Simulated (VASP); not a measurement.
Computed with LDA (Ceperley-Alder, Perdew-Zunger), VASP's LDA PAW potentials (set 64) (plane waves; VASP 6.6.1).

The input files of a VASP run:

INCAR:
```
PREC  =  Accurate
ISMEAR  =  0   ! Gaussian
ENCUT  =  620   ! plane-wave cut-off (eV)
SYSTEM  =  C
EDIFFG  =  -0.01
LWAVE  =  F
LASPH  =  T
LATTICE_CONSTRAINTS  =  .FALSE. .FALSE. .TRUE.
LREAL  =  F   ! projection in real space or not
IBRION  =  2   ! conjugate gradients
ISIF  =  3   ! ions, shape and volume
ALGO  =  Normal   ! blocked Davidson
NSW  =  30   ! most ionic steps
LCHARG  =  F
NELM  =  100   ! most electronic steps
SIGMA  =  0.05
EDIFF  =  1E-6   ! SCF stop (eV)
```

KPOINTS:
```
Automatic mesh
0
Gamma
9 9 6
0 0 0
```

### POSCAR
```
C
1
    2.5504562006     0.0000000000     0.0000000000
    0.0000000000     2.5004472555     0.0000000000
    0.0000000000     0.0000000000     3.5235182859
C
4
Direct
  0.0000000000   0.0000000000   0.0002585699
  0.5000000000   0.0000000000   0.2497414301
  0.5000000000   0.5000000000   0.5002585699
  0.0000000000   0.5000000000   0.7497414301
```

POTCAR, in this order: C (LDA.64 set). Program: vasp_std.

The resulting files:

File OSZICAR:
```
       N       E                     dE             d eps       ncg     rms          rms(c)
DAV:   1     0.336343697832E+02    0.33634E+02   -0.98986E+03  2400   0.152E+03
DAV:   2    -0.395441810749E+02   -0.73179E+02   -0.67510E+02  3464   0.230E+02
DAV:   3    -0.420960604326E+02   -0.25519E+01   -0.25379E+01  3100   0.411E+01
DAV:   4    -0.421201686217E+02   -0.24108E-01   -0.24077E-01  3020   0.447E+00
DAV:   5    -0.421205721865E+02   -0.40356E-03   -0.40335E-03  3016   0.537E-01    0.810E+00
DAV:   6    -0.409019634869E+02    0.12186E+01   -0.85380E-01  2636   0.726E+00    0.470E+00
DAV:   7    -0.404768090406E+02    0.42515E+00   -0.96383E-01  2764   0.782E+00    0.102E+00
DAV:   8    -0.404761506573E+02    0.65838E-03   -0.18139E-02  2972   0.117E+00    0.434E-02
DAV:   9    -0.404761416624E+02    0.89949E-05   -0.23772E-04  2868   0.137E-01    0.245E-02
DAV:  10    -0.404761463370E+02   -0.46746E-05   -0.75204E-06  2964   0.246E-02    0.386E-03
DAV:  11    -0.404761458899E+02    0.44710E-06   -0.10890E-06  2088   0.884E-03
   1 F= -.40476146E+02 E0= -.40476146E+02  d E =-.404761E+02
```

**OUTCAR**
```
------------------------ aborting loop because EDIFF is reached ----------------------------------------
  FORCE on cell =-STRESS in cart. coord.  units (eV):
  Direction    XX          YY          ZZ          XY          YZ          ZX
  --------------------------------------------------------------------------------------
  Total       -3.2782093     -0.1667101     -0.0079498      0.0000000      0.0000000      0.0000000
  in kB     -233.7411431    -11.8866735     -0.5668360      0.0000000      0.0000000      0.0000000
  external PRESSURE =     -82.0648842 kB  Pullay stress =       0.0000000 kB
  volume of cell :       22.47
      direct lattice vectors                 reciprocal lattice vectors
     2.550456201  0.000000000  0.000000000     0.392086718  0.000000000  0.000000000
     0.000000000  2.500447256  0.000000000     0.000000000  0.399928452  0.000000000
     0.000000000  0.000000000  3.523518286     0.000000000  0.000000000  0.283807240
 POSITION                                       TOTAL-FORCE (eV/Angst)
 -----------------------------------------------------------------------------------
      0.00000      0.00000      0.00091         0.000000      0.000000      0.000107
      1.27523      0.00000      0.87997         0.000000      0.000000     -0.000107
      1.27523      1.25022      1.76267         0.000000     -0.000000      0.000107
      0.00000      1.25022      2.64173         0.000000     -0.000000     -0.000107
 -----------------------------------------------------------------------------------
    total drift:                                0.000000     -0.000000     -0.000000
  FREE ENERGIE OF THE ION-ELECTRON SYSTEM (eV)
  ---------------------------------------------------
  free  energy   TOTEN  =       -40.4761458899 eV

  energy  without entropy=      -40.4761458899  energy(sigma->0) =      -40.47614589

 reached required accuracy - stopping structural energy minimisation
```
(Selected blocks of OUTCAR.)

File OUTCAR:
```
 val. band max:        9.9891175046   @ k =   0.0000   0.0000   0.0000

 cond. band min:      13.7660169233   @ k =   0.0000   0.0000   0.1667


 Fermi energy:        10.2676154810

 k-point     1 :       0.0000    0.0000    0.0000
  band No.  band energies     occupation
      1     -11.5844      2.00000
      2      -2.7789      2.00000
      3      -2.5674      2.00000
      4       3.1749      2.00000
      5       3.5912      2.00000
      6       9.7727      2.00000
      7       9.8214      2.00000
      8       9.9891      2.00000
      9      13.9852      0.00000
     10      14.7847      0.00000
     11      15.2130      0.00000
     12      15.3052      0.00000

 k-point     2 :       0.1111    0.0000    0.0000
  band No.  band energies     occupation
      1     -11.3620      2.00000
      2      -2.7236      2.00000
      3      -2.3696      2.00000
      4       2.1818      2.00000
      5       3.7754      2.00000
      6       8.6399      2.00000
      7       9.0405      2.00000
      8       9.6714      2.00000
      9      14.9595      0.00000
     10      15.4842      0.00000
     11      15.9942      0.00000
     12      16.0067      0.00000

 k-point     3 :       0.2222    0.0000    0.0000
  band No.  band energies     occupation
      1     -10.6983      2.00000
      2      -2.9125      2.00000
      3      -1.7784      2.00000
      4       0.6060      2.00000
      5       4.3129      2.00000
      6       6.4815      2.00000
      7       7.1082      2.00000
      8       9.2034      2.00000
      9      15.4748      0.00000
     10      16.6605      0.00000
     11      17.5885      0.00000
     12      17.7146      0.00000

 k-point     4 :       0.3333    0.0000    0.0000
  band No.  band energies     occupation
      1      -9.6041      2.00000
      2      -4.2844      2.00000
      3      -0.8004      2.00000
      4       0.4507      2.00000
      5       4.2623      2.00000
      6       5.0223      2.00000
...
```

The compound is C in the diamond structure. This cell is a film held at an in-plane strain of +2 % and +0 %.
